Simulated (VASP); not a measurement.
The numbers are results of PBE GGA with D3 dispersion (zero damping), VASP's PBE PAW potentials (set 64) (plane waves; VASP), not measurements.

VASP ran on this input.

### INCAR
```
NELM = 100   ! most electronic steps
LWAVE = .FALSE.
ENCUT = 520   ! plane-wave cut-off (eV)
LREAL = .FALSE.
ISMEAR = 0
ICHARG = 11   ! fixed density
EDIFF = 1E-7   ! SCF stop (eV)
ALGO = Normal
SYSTEM = Sb
LCHARG = .FALSE.
IVDW = 11
LORBIT = 11   ! lm-projected
SIGMA = 0.05   ! width (eV)
PREC = Accurate
LMAXMIX = 4
LASPH = .TRUE.   ! aspherical one-centre terms
GGA = PE
```

**POSCAR**
```
Sb
1
    3.9480647754    -2.1836173950    -0.0204774384
    3.9480647754     2.1836173950    -0.0204774384
    2.7589589475     0.0000000000     3.5698688548
Sb
2
Direct
  0.2342755400   0.2342755400   0.2342755400
  0.7657244600   0.7657244600   0.7657244600
```

KPOINTS:
```
k-points along high-symmetry lines
12
Line-mode
Reciprocal
  0.000000   0.000000   0.000000 ! GAMMA
 -0.500000  -0.500000  -0.500000 ! T

 -0.500000  -0.500000  -0.500000 ! T
 -0.239794  -0.760206  -0.500000 ! H_2

  0.239793  -0.500000  -0.239793 ! H_0
 -0.000000  -0.500000  -0.000000 ! L

 -0.000000  -0.500000  -0.000000 ! L
  0.000000   0.000000   0.000000 ! GAMMA

  0.000000   0.000000   0.000000 ! GAMMA
  0.369897  -0.369897   0.000000 ! S_0

 -0.000000  -0.630103  -0.369897 ! S_2
  0.000000  -0.500000  -0.500000 ! F

  0.000000  -0.500000  -0.500000 ! F
  0.000000   0.000000   0.000000 ! GAMMA
```

POTCAR, in this order: Sb (PBE.64 set). Program: vasp_std. Read from the step before: CHGCAR.

What VASP printed:

OSZICAR:
```
       N       E                     dE             d eps       ncg     rms          rms(c)
DAV:   1     0.421720372511E+02    0.42172E+02   -0.36669E+03  1512   0.867E+02
DAV:   2    -0.430449051469E+01   -0.46477E+02   -0.45252E+02  2240   0.122E+02
DAV:   3    -0.623453308698E+01   -0.19300E+01   -0.18157E+01  1881   0.293E+01
DAV:   4    -0.625509437206E+01   -0.20561E-01   -0.20548E-01  1929   0.319E+00
DAV:   5    -0.625524000092E+01   -0.14563E-03   -0.14562E-03  1846   0.295E-01
DAV:   6    -0.625524194410E+01   -0.19432E-05   -0.19429E-05  1837   0.298E-02
DAV:   7    -0.625524198408E+01   -0.39977E-07   -0.39758E-07  1983   0.364E-03
   1 F= -.67755262E+01 E0= -.67749466E+01  d E =-.115922E-02
```

### OUTCAR
```
 val. band max:        6.7343485234   @ k =  -0.4527  -0.5473  -0.5000

 cond. band min:       6.7743847100   @ k =   0.0000  -0.5000   0.0000



 k-point     1 :       0.0000    0.0000    0.0000
  band No.  band energies     occupation
      1      -5.5272      2.00000
      2       2.0890      2.00000
      3       5.0892      2.00000
      4       5.1928      2.00000
      5       5.1928      2.00000
      6       9.1234      0.00000
      7       9.6825      0.00000
      8       9.6825      0.00000
      9      12.0104      0.00000

 k-point     2 :      -0.0455   -0.0455   -0.0455
  band No.  band energies     occupation
      1      -5.5083      2.00000
      2       1.9772      2.00000
      3       5.1641      2.00000
      4       5.1969      2.00000
      5       5.1969      2.00000
      6       9.1031      0.00000
      7       9.6078      0.00000
      8       9.6078      0.00000
      9      12.0330      0.00000

 k-point     3 :      -0.0909   -0.0909   -0.0909
  band No.  band energies     occupation
      1      -5.4517      2.00000
      2       1.6779      2.00000
      3       5.2097      2.00000
      4       5.2097      2.00000
      5       5.3523      2.00000
      6       9.0444      0.00000
      7       9.4024      0.00000
      8       9.4024      0.00000
      9      11.9555      0.00000

 k-point     4 :      -0.1364   -0.1364   -0.1364
  band No.  band energies     occupation
      1      -5.3581      2.00000
      2       1.2607      2.00000
      3       5.2321      2.00000
      4       5.2321      2.00000
      5       5.5840      2.00000
      6       8.9515      0.00000
      7       9.1092      0.00000
      8       9.1092      0.00000
      9      11.8221      0.00000

 k-point     5 :      -0.1818   -0.1818   -0.1818
  band No.  band energies     occupation
      1      -5.2287      2.00000
      2       0.7818      2.00000
      3       5.2658      2.00000
      4       5.2658      2.00000
...
```

The density is held fixed in this step, so its total energy and stress have no physical meaning. Unless said otherwise, spin-orbit coupling is left out, though it shifts the bands of the heavy elements here.

The compound is Sb in the a7 structure. It was relaxed first. The band edges printed are those of the sampled lines only, so the small gap between them doesn't show that Sb is a semiconductor: antimony is a semimetal, and band extrema can lie off these lines.
